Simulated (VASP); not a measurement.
Level of theory: PBEsol GGA, VASP's PBE PAW potentials (set 64) (plane waves; VASP).

VASP ran on this input.

### KPOINTS
```
k-points along high-symmetry lines
15
Line-mode
Reciprocal
  0.000000   0.000000   0.000000 ! GAMMA
  0.000000   0.500000   0.000000 ! X

  0.000000   0.500000   0.000000 ! X
  0.500000   0.500000   0.000000 ! M

  0.500000   0.500000   0.000000 ! M
  0.000000   0.000000   0.000000 ! GAMMA

  0.000000   0.000000   0.000000 ! GAMMA
  0.500000   0.500000   0.500000 ! R

  0.500000   0.500000   0.500000 ! R
  0.000000   0.500000   0.000000 ! X

  0.500000   0.500000   0.500000 ! R
  0.500000   0.500000   0.000000 ! M
```

POSCAR:
```
AlPt3
1
    3.8720496580     0.0000000000     0.0000000000
    0.0000000000     3.8720496580     0.0000000000
    0.0000000000     0.0000000000     3.8720496580
Pt Al
3 1
Direct
  0.0000000000   0.0000000000   0.0000000000
  0.5000000000   0.5000000000   0.0000000000
  0.5000000000   0.0000000000   0.5000000000
  0.0000000000   0.5000000000   0.5000000000
```

### INCAR
```
SYSTEM = AlPt3
PREC = Accurate
ENCUT = 400
EDIFF = 1E-7
NELM = 100
ALGO = Normal
LREAL = .FALSE.
LASPH = .TRUE.
ISMEAR = 0
SIGMA = 0.05
GGA = PS
LMAXMIX = 6
LWAVE = .FALSE.
LCHARG = .FALSE.
LORBIT = 11
ICHARG = 11
```

POTCAR, in this order: Pt Al (PBE.64 set). Program: vasp_std. Read from the step before: CHGCAR.

Output

File OSZICAR:
```
       N       E                     dE             d eps       ncg     rms          rms(c)
DAV:   1     0.153911136702E+03    0.15391E+03   -0.13777E+04  3704   0.122E+03
DAV:   2    -0.200763222206E+02   -0.17399E+03   -0.16446E+03  4168   0.273E+02
DAV:   3    -0.257487264941E+02   -0.56724E+01   -0.55026E+01  4268   0.459E+01
DAV:   4    -0.258199652675E+02   -0.71239E-01   -0.70743E-01  4028   0.548E+00
DAV:   5    -0.258211207824E+02   -0.11555E-02   -0.11550E-02  4168   0.697E-01
DAV:   6    -0.258211502191E+02   -0.29437E-04   -0.29435E-04  4100   0.104E-01
DAV:   7    -0.258211511870E+02   -0.96791E-06   -0.96800E-06  4176   0.164E-02
DAV:   8    -0.258211512314E+02   -0.44402E-07   -0.44626E-07  3160   0.290E-03
   1 F= -.25821151E+02 E0= -.25815923E+02  d E =-.104556E-01
```

OUTCAR:
```
 val. band max:       11.1634811034   @ k =   0.0357   0.0357   0.0357

 cond. band min:      11.1649415719   @ k =   0.4286   0.4286   0.4286



 k-point     1 :       0.0000    0.0000    0.0000
  band No.  band energies     occupation
      1       0.1327      2.00000
      2       3.4989      2.00000
      3       4.8919      2.00000
      4       4.8919      2.00000
      5       4.8919      2.00000
      6       4.8964      2.00000
      7       4.8964      2.00000
      8       8.4604      2.00000
      9       8.4604      2.00000
     10       8.4604      2.00000
     11      10.0628      2.00000
     12      10.0628      2.00000
     13      11.1240      1.75324
     14      11.1415      1.49294
     15      11.1415      1.49294
     16      11.1415      1.49294
     17      11.6339      0.00000
     18      11.6339      0.00000
     19      11.6339      0.00000
     20      17.2817      0.00000

 k-point     2 :       0.0000    0.0357    0.0000
  band No.  band energies     occupation
      1       0.1490      2.00000
      2       3.5101      2.00000
      3       4.8936      2.00000
      4       4.8968      2.00000
      5       4.9000      2.00000
      6       4.9001      2.00000
      7       4.9111      2.00000
      8       8.4445      2.00000
      9       8.4445      2.00000
     10       8.4517      2.00000
     11      10.0394      2.00000
     12      10.0633      2.00000
     13      11.0324      1.99982
     14      11.0324      1.99982
     15      11.0824      1.98044
     16      11.1079      1.89333
     17      11.6339      0.00000
     18      11.7550      0.00000
     19      11.7550      0.00000
     20      17.3068      0.00000

 k-point     3 :       0.0000    0.0714    0.0000
  band No.  band energies     occupation
      1       0.1978      2.00000
      2       3.5434      2.00000
      3       4.8849      2.00000
      4       4.9114      2.00000
      5       4.9244      2.00000
      6       4.9244      2.00000
...
```

The density is held fixed in this step, so its total energy and stress have no physical meaning. Unless said otherwise, spin-orbit coupling is left out, though it shifts the bands of the heavy elements here.

The structure was generated: AlPt3 was put into an ordered model structure (Pm-3m), which need not be its known phase. It was relaxed first, which changed the volume by -6 %. The electron count is odd and the run is not spin-polarised, which forces a metal.
